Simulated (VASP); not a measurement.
VASP runs on CoSi2 (fluorite) share one base input (PBE GGA, plane waves, VASP's PBE PAW potentials (set 64)) and change the settings named in each case.

File POSCAR:
```
CoSi2
1
    0.0000000000     2.6800000000     2.6800000000
    2.6800000000     0.0000000000     2.6800000000
    2.6800000000     2.6800000000     0.0000000000
Co Si
1 2
Direct
  0.0000000000   0.0000000000   0.0000000000
  0.2500000000   0.2500000000   0.2500000000
  0.7500000000   0.7500000000   0.7500000000
```

**INCAR**
```
ALGO = Normal
EDIFF = 1E-6
ENCUT = 400
GGA = PE
ISIF = 2
ISMEAR = 1
LASPH = .TRUE.
LCHARG = .FALSE.
LMAXMIX = 4
LREAL = .FALSE.
LWAVE = .FALSE.
NELM = 100
PREC = Accurate
SIGMA = 0.1
SYSTEM = CoSi2
```

File KPOINTS:
```
Automatic mesh
0
Gamma
9 9 9
0 0 0
```

POTCAR, in this order: Co Si (PBE.64 set). Program: vasp_std.

```json
[
 {"change": "base run", "pressure (GPa)": "-0.23", "electronic steps": "13"},
 {"change": "EDIFF = 1E-2", "pressure (GPa)": "___", "electronic steps": "10"},
 {"change": "EDIFF = 1E-3", "pressure (GPa)": "___", "electronic steps": "10"},
 {"change": "EDIFF = 1E-4", "pressure (GPa)": "-0.11", "electronic steps": "11"},
 {"change": "EDIFF = 1E-5", "pressure (GPa)": "-0.24", "electronic steps": "13"},
 {"change": "EDIFF = 1E-8", "pressure (GPa)": "-0.24", "electronic steps": "17"}
]
```

Question: Some entries are withheld; supply them.

Answer: 
- EDIFF = 1E-2, pressure (GPa): -3.54
- EDIFF = 1E-3, pressure (GPa): -2.51

Left out are runs that ran out of time, are held back, or changed the cell or the kind of run, fixed moments of cells without a moment, rows past the twelfth, gaps on odd meshes, pressures of charged cells and columns that move by less than the noise.

The compound is CoSi2 in the fluorite structure. The cell was not relaxed at this level. The run is not spin-polarised, so no magnetic state was tried. The electron count is odd and the run is not spin-polarised, which forces a metal.
